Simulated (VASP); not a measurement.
Method: PBE GGA with D3 dispersion (Becke-Johnson damping), VASP's PBE PAW potentials (set 64) (plane waves; VASP).

VASP input:

**POSCAR**
```
C on Ru
1.0
  7.3799990000   0.0000000000   0.0000000000
 -3.6900000000   6.3912670000   0.0000000000
  0.0000000000   0.0000000000  24.3200000000
Ru C
28 18
Cart
  1.5825526055   0.3041395457   7.6528373110
  1.5850647104   0.3074179716  11.7618797736
  0.5249658292   1.5209896296   9.6633196662
  0.5126524509   1.5136519598  13.7692335991
  1.0533989851   3.0430604206   7.6541365802
  1.0554187282   3.0366357427  11.7583729560
 -0.0000040233   4.2608467971   9.6624110418
 -0.0000040233   4.2608467971  13.7478197370
  0.5279319658   5.7820073324   7.6541365802
  0.5324860277   5.7869688205  11.7583729560
  3.1617847805   0.6110935784   9.6606417788
  3.1797120966   0.6109708015  13.7692428869
  3.6900030233   2.1304202029   7.6536847000
  3.6900030233   2.1304202029  11.7543704118
  2.6383293550   3.3475340628   9.6606417788
  2.6292593703   3.3320699391  13.7692428869
  3.1621153607   4.8686663646   7.6528373110
  3.1636985091   4.8648516046  11.7618797736
  2.1103004709   6.0854060605   9.6633196662
  2.1228117694   6.0784111952  13.7692335991
  6.3253300328   1.2184610904   7.6528373110
  6.3212347805   1.2189974238  11.7618797736
  5.2698838645   2.4326393588   9.6606417788
  5.2610265331   2.4482262593  13.7692428869
 -1.5813319509   3.9574662470   7.6541365802
 -1.5879057570   3.9589294374  11.7583729560
 -2.6352673012   5.1761383105   9.6633196662
 -2.6354652202   5.1904708450  13.7692335991
  1.2304787562   0.7103246244  16.8104490884
  0.0027239852   1.4216898698  16.8107592511
  0.0028744588   2.8427662860  16.8409089132
 -1.2264966984   3.5492508608  16.8410863154
 -1.2295295565   4.9673943099  16.8409089132
 -2.4601425232   5.6780629283  16.8107592511
  3.6872300321   0.7084272030  16.8072994514
  2.4592364162   1.4204163562  16.8070845428
  2.4599075312   2.8438182803  16.8072994514
  1.2295025181   3.5544708387  16.8410863154
  1.2266540988   4.9723734034  16.8409089132
 -0.0030178897   5.6788186918  16.8410863154
  6.1496004060   0.7104636620  16.8104490884
  4.9202640516   1.4195532565  16.8070845428
  4.9228715067   2.8390151255  16.8072994514
  3.6904975334   3.5512973867  16.8070845428
  3.6899188378   4.9704787136  16.8104490884
  2.4574175381   5.6827812019  16.8107592511
```

### INCAR
```
SYSTEM = C on Ru
PREC = Normal
ENCUT = 450
EDIFF = 1E-6
NELM = 100
ALGO = Normal
LREAL = Auto
LASPH = .TRUE.
ISMEAR = 1
SIGMA = 0.1
GGA = PE
IVDW = 12
LMAXMIX = 4
LWAVE = .FALSE.
LCHARG = .FALSE.
NELMIN = 4
LDIPOL = .TRUE.
IDIPOL = 3
DIPOL = 0.5 0.5 0.5
SYMPREC = 1E-4
LVHAR = .TRUE.
LORBIT = 11
```

KPOINTS:
```
kpoints
0
G
  4 4 1
```

POTCAR, in this order: Ru C (PBE.64 set). Program: vasp_std. Read from the step before: WAVECAR.

The run wrote:

File OUTCAR:
```
 ion  position               nearest neighbor table
   1  0.238  0.048  0.315-  11 2.57  27 2.57   3 2.58  25 2.79  13 2.79   9 2.79   5 2.79  17 2.79
                            21 2.79
   2  0.239  0.048  0.484-  28 2.57   4 2.58  12 2.58  11 2.64   3 2.65  27 2.65   6 2.78  14 2.78
                            26 2.79  10 2.79  18 2.80  22 2.80
   3  0.190  0.238  0.397-  21 2.57   5 2.58   1 2.58   6 2.64   2 2.65  22 2.65  19 2.79  27 2.79
                            23 2.79  11 2.79   7 2.79  15 2.79
   4  0.188  0.237  0.566-  22 2.57   2 2.58   6 2.58  20 2.77  28 2.77  16 2.79  24 2.79   8 2.79
                            12 2.82
   5  0.381  0.476  0.315-   7 2.57  15 2.58   3 2.58  21 2.79  25 2.79   9 2.79  17 2.79   1 2.79
                            13 2.79
   6  0.381  0.475  0.483-   8 2.56  16 2.57   4 2.58   3 2.64  15 2.65   7 2.65   2 2.78  14 2.79
                            22 2.79  18 2.79  26 2.80  10 2.80
   7  0.333  0.667  0.397-  25 2.57   9 2.57   5 2.57  26 2.65  10 2.65   6 2.65  27 2.79  19 2.79
                             3 2.79  11 2.79  23 2.79  15 2.79
   8  0.333  0.667  0.565-  26 2.56  10 2.56   6 2.56  12 2.79  24 2.79  16 2.79  28 2.79  20 2.79
                             4 2.79
   9  0.524  0.905  0.315-   7 2.57  11 2.58  19 2.58  17 2.79  25 2.79   5 2.79   1 2.79  21 2.79
                            13 2.79
  10  0.525  0.905  0.483-   8 2.56  12 2.57  20 2.58  19 2.64  11 2.65   7 2.65  22 2.78  14 2.79
                            18 2.79   2 2.79  26 2.80   6 2.80
  11  0.476  0.096  0.397-  13 2.57   1 2.57   9 2.58  14 2.64   2 2.64  10 2.65  23 2.79  15 2.79
                            27 2.79   3 2.79   7 2.79  19 2.79
  12  0.479  0.096  0.566-  10 2.57  14 2.57   2 2.58  24 2.78  16 2.78   8 2.79  20 2.79  28 2.79
                             4 2.82
  13  0.667  0.333  0.315-  23 2.57  11 2.57  15 2.57  21 2.79   1 2.79  17 2.79   9 2.79  25 2.79
                             5 2.79
  14  0.667  0.333  0.483-  24 2.57  12 2.57  16 2.57  23 2.64  11 2.64  15 2.64  22 2.78   2 2.78
                            18 2.78  10 2.79  26 2.79   6 2.79
  15  0.619  0.524  0.397-  13 2.57  17 2.57   5 2.58  14 2.64  18 2.64   6 2.65  23 2.79  11 2.79
                            19 2.79  27 2.79   7 2.79   3 2.79
  16  0.617  0.521  0.566-   6 2.57  14 2.57  18 2.58  24 2.78  12 2.78   8 2.79   4 2.79  20 2.79
                            28 2.82
  17  0.809  0.762  0.315-  15 2.57  19 2.57  27 2.58   9 2.79  13 2.79   5 2.79  25 2.79   1 2.79
                            21 2.79
  18  0.809  0.761  0.484-  20 2.57  28 2.58  16 2.58  15 2.64  27 2.65  19 2.65  26 2.78  14 2.78
                            10 2.79   6 2.79   2 2.80  22 2.80
  19  0.762  0.952  0.397-  17 2.57   9 2.58  21 2.58  10 2.64  22 2.65  18 2.65   3 2.79  27 2.79
                            15 2.79  23 2.79   7 2.79  11 2.79
  20  0.763  0.951  0.566-  18 2.57  22 2.58  10 2.58   4 2.77  28 2.77  12 2.79  16 2.79   8 2.79
                            24 2.82
  21  0.952  0.191  0.315-  23 2.57   3 2.57  19 2.58   5 2.79  13 2.79  25 2.79   9 2.79   1 2.79
                            17 2.79
  22  0.952  0.191  0.484-   4 2.57  20 2.58  24 2.58  23 2.64  19 2.65   3 2.65  10 2.78  14 2.78
                             6 2.79  26 2.79   2 2.80  18 2.80
  23  0.904  0.381  0.397-  13 2.57  21 2.57  25 2.58  14 2.64  22 2.64  26 2.65  11 2.79  15 2.79
                             3 2.79  19 2.79   7 2.79  27 2.79
  24  0.904  0.383  0.566-  26 2.57  14 2.57  22 2.58  12 2.78  16 2.78   8 2.79  28 2.79   4 2.79
                            20 2.82
  25  0.095  0.619  0.315-   7 2.57  23 2.58  27 2.58   1 2.79   9 2.79   5 2.79  21 2.79  17 2.79
                            13 2.79
  26  0.095  0.619  0.483-   8 2.56  24 2.57  28 2.58  27 2.64  23 2.65   7 2.65  18 2.78  14 2.79
                             2 2.79  22 2.79  10 2.80   6 2.80
  27  0.048  0.810  0.397-   1 2.57  25 2.58  17 2.58  26 2.64  18 2.65   2 2.65  19 2.79   3 2.79
                            11 2.79  15 2.79   7 2.79  23 2.79
  28  0.049  0.812  0.566-   2 2.57  18 2.58  26 2.58  20 2.77   4 2.77  24 2.79  12 2.79   8 2.79
                            16 2.82
  29  0.222  0.111  0.691-  30 1.42  36 1.42  34 1.42
  30  0.112  0.222  0.691-  29 1.42  31 1.42  41 1.42
  31  0.223  0.445  0.692-  32 1.42  38 1.42  30 1.42
  32  0.111  0.555  0.692-  31 1.42  33 1.42  43 1.42
  33  0.222  0.777  0.692-  40 1.42  32 1.42  34 1.42
  34  0.111  0.888  0.691-  45 1.42  33 1.42  29 1.42
  35  0.555  0.111  0.691-  36 1.42  40 1.42  42 1.42
  36  0.444  0.222  0.691-  29 1.42  35 1.42  37 1.42
  37  0.556  0.445  0.691-  44 1.42  38 1.42  36 1.42
  38  0.445  0.556  0.692-  39 1.42  31 1.42  37 1.42
  39  0.555  0.778  0.692-  38 1.42  40 1.42  46 1.42
  40  0.444  0.889  0.692-  33 1.42  39 1.42  35 1.42
  41  0.889  0.111  0.691-  46 1.42  42 1.42  30 1.42
  42  0.778  0.222  0.691-  41 1.42  43 1.42  35 1.42
  43  0.889  0.444  0.691-  42 1.42  32 1.42  44 1.42
  44  0.778  0.556  0.691-  45 1.42  37 1.42  43 1.42
  45  0.889  0.778  0.691-  34 1.42  44 1.42  46 1.42
  46  0.778  0.889  0.691-  41 1.42  39 1.42  45 1.42
...
```

**OSZICAR**
```
       N       E                     dE             d eps       ncg     rms          rms(c)
DAV:   1    -0.408232199191E+03   -0.40823E+03   -0.11674E-02  2184   0.321E-01    0.439E-01
DAV:   2    -0.408513345591E+03   -0.28115E+00   -0.10072E+00  2240   0.269E+00    0.413E+00
DAV:   3    -0.408243146562E+03    0.27020E+00   -0.83489E-01  2503   0.263E+00    0.101E+00
DAV:   4    -0.408228908365E+03    0.14238E-01   -0.72607E-02  2112   0.680E-01    0.148E-01
DAV:   5    -0.408228924240E+03   -0.15874E-04   -0.47391E-03  1904   0.180E-01    0.727E-02
DAV:   6    -0.408228889445E+03    0.34795E-04   -0.57753E-04  1920   0.770E-02    0.450E-02
DAV:   7    -0.408228859873E+03    0.29571E-04   -0.11990E-04  1928   0.342E-02    0.892E-03
DAV:   8    -0.408228860457E+03   -0.58355E-06   -0.14910E-05  1872   0.101E-02    0.857E-03
DAV:   9    -0.408228859733E+03    0.72391E-06   -0.39823E-06  1408   0.684E-03
   1 F= -.42408182E+03 E0= -.42408399E+03  d E =0.650964E-02
```

OUTCAR:
```
------------------------ aborting loop because EDIFF is reached ----------------------------------------
 Edisp (eV)  -15.85296
  FORCE on cell =-STRESS in cart. coord.  units (eV):
  Direction    XX          YY          ZZ          XY          YZ          ZX
  --------------------------------------------------------------------------------------
  Total     -54.92353   -54.92354    -1.63212     0.00000     0.00000     0.00000
  in kB     -76.71180   -76.71181    -2.27958     0.00000     0.00000     0.00000
  external pressure =      -51.90 kB  Pullay stress =        0.00 kB
  volume of cell :     1147.11
      direct lattice vectors                 reciprocal lattice vectors
     7.379999000  0.000000000  0.000000000     0.135501373  0.078231760  0.000000000
    -3.690000000  6.391267000  0.000000000     0.000000000  0.156463499  0.000000000
     0.000000000  0.000000000 24.320000000     0.000000000  0.000000000  0.041118421
 POSITION                                       TOTAL-FORCE (eV/Angst)
 -----------------------------------------------------------------------------------
      1.58255      0.30414      7.65284        -0.002212     -0.004436      0.001044
      1.58506      0.30742     11.76188         0.003940     -0.000611      0.011031
      0.52497      1.52099      9.66332        -0.006894     -0.008647     -0.003732
      0.51265      1.51365     13.76923         0.019301      0.010837     -0.013542
      1.05340      3.04306      7.65414         0.002423      0.003990      0.014329
      1.05542      3.03664     11.75837        -0.006548      0.006680      0.024711
     -0.00000      4.26085      9.66241        -0.000000      0.000000      0.038647
     -0.00000      4.26085     13.74782        -0.000000      0.000000      0.021946
      0.52793      5.78201      7.65414        -0.004667      0.000104      0.014329
      0.53249      5.78697     11.75837        -0.002511     -0.009011      0.024711
      3.16178      0.61109      9.66064        -0.013399      0.006128     -0.005838
      3.17971      0.61097     13.76924        -0.019183     -0.023292     -0.001688
      3.69000      2.13042      7.65368        -0.000000      0.000000     -0.029196
      3.69000      2.13042     11.75437        -0.000000      0.000000      0.025849
      2.63833      3.34753      9.66064         0.012006      0.008540     -0.005838
      2.62926      3.33207     13.76924        -0.010580      0.028259     -0.001688
      3.16212      4.86867      7.65284        -0.002736      0.004134      0.001044
      3.16370      4.86485     11.76188        -0.002499     -0.003107      0.011031
      2.11030      6.08541      9.66332         0.010936     -0.001647     -0.003732
      2.12281      6.07841     13.76923        -0.019036      0.011296     -0.013542
      6.32533      1.21846      7.65284         0.004948      0.000302      0.001044
      6.32123      1.21900     11.76188        -0.001441      0.003718      0.011031
      5.26988      2.43264      9.66064         0.001392     -0.014668     -0.005838
      5.26103      2.44823     13.76924         0.029763     -0.004967     -0.001688
     -1.58133      3.95747      7.65414         0.002244     -0.004094      0.014329
     -1.58791      3.95893     11.75837         0.009059      0.002331      0.024711
     -2.63527      5.17614      9.66332        -0.004041      0.010294     -0.003732
     -2.63547      5.19047     13.76923        -0.000265     -0.022134     -0.013542
      1.23048      0.71032     16.81045        -0.003979     -0.011490     -0.016744
      0.00272      1.42169     16.81076        -0.018713      0.002802     -0.026278
      0.00287      2.84277     16.84091        -0.010248     -0.026220      0.028571
     -1.22650      3.54925     16.84109        -0.023024     -0.003157      0.021624
     -1.22953      4.96739     16.84091        -0.017583      0.021985      0.028571
     -2.46014      5.67806     16.81076         0.011783      0.014805     -0.026278
      3.68723      0.70843     16.80730         0.007765     -0.000354     -0.033125
      2.45924      1.42042     16.80708         0.010202      0.004251     -0.019445
      2.45991      2.84382     16.80730        -0.004189     -0.006548     -0.033125
      1.22950      3.55447     16.84109         0.014246     -0.018361      0.021624
      1.22665      4.97237     16.84091         0.027831      0.004235      0.028571
     -0.00302      5.67882     16.84109         0.008778      0.021518      0.021624
      6.14960      0.71046     16.81045         0.011941      0.002299     -0.016744
      4.92026      1.41955     16.80708        -0.008782      0.006710     -0.019445
      4.92287      2.83902     16.80730        -0.003577      0.006902     -0.033125
      3.69050      3.55130     16.80708        -0.001420     -0.010960     -0.019445
      3.68992      4.97048     16.81045        -0.007961      0.009191     -0.016744
      2.45742      5.68278     16.81076         0.006930     -0.017607     -0.026278
 -----------------------------------------------------------------------------------
    total drift:                               -0.000020      0.000009      0.026418
  FREE ENERGIE OF THE ION-ELECTRON SYSTEM (eV)
  ---------------------------------------------------
  free  energy   TOTEN  =      -424.0818173775 eV

  energy  without entropy=     -424.0883270136  energy(sigma->0) =     -424.08398726

 total charge

# of ion       s       p       d       tot
------------------------------------------
    1        0.587   0.548   6.525   7.661
    2        0.620   0.795   6.554   7.969
    3        0.620   0.794   6.557   7.971
    4        0.587   0.554   6.557   7.698
    5        0.588   0.548   6.525   7.661
    6        0.621   0.797   6.555   7.973
    7        0.620   0.793   6.555   7.968
    8        0.590   0.548   6.564   7.703
    9        0.588   0.548   6.525   7.661
   10        0.621   0.797   6.555   7.973
   11        0.621   0.795   6.559   7.974
   12        0.585   0.551   6.558   7.694
   13        0.588   0.549   6.527   7.664
   14        0.622   0.800   6.556   7.979
   15        0.621   0.795   6.559   7.974
   16        0.585   0.551   6.558   7.694
   17        0.587   0.548   6.525   7.661
   18        0.620   0.795   6.554   7.969
   19        0.620   0.794   6.557   7.971
   20        0.587   0.554   6.557   7.698
   21        0.587   0.548   6.525   7.661
   22        0.620   0.795   6.554   7.969
   23        0.621   0.795   6.559   7.974
   24        0.585   0.551   6.558   7.694
   25        0.588   0.548   6.525   7.661
   26        0.621   0.797   6.555   7.973
   27        0.620   0.794   6.557   7.971
   28        0.587   0.554   6.557   7.698
   29        0.867   1.791   0.000   2.658
   30        0.866   1.792   0.000   2.658
   31        0.867   1.796   0.000   2.663
   32        0.867   1.796   0.000   2.663
   33        0.867   1.796   0.000   2.663
   34        0.866   1.792   0.000   2.658
   35        0.866   1.792   0.000   2.658
   36        0.867   1.791   0.000   2.658
   37        0.866   1.792   0.000   2.658
...
```
(Selected blocks of OUTCAR.)

This is a static run: the atoms and cell were held fixed, the electronic loop converged, and forces of up to 0.04 eV/Å remain.  At this cut-off the stress carries a Pulay error, which pulls relaxed volumes low.

The cell is a graphene sheet on a four-layer Ru slab, on one in-plane lattice. The lattice fits graphene, so the Ru is stretched in the plane (Ru–Ru 2.79 Å), and the large in-plane stress comes mostly from that.
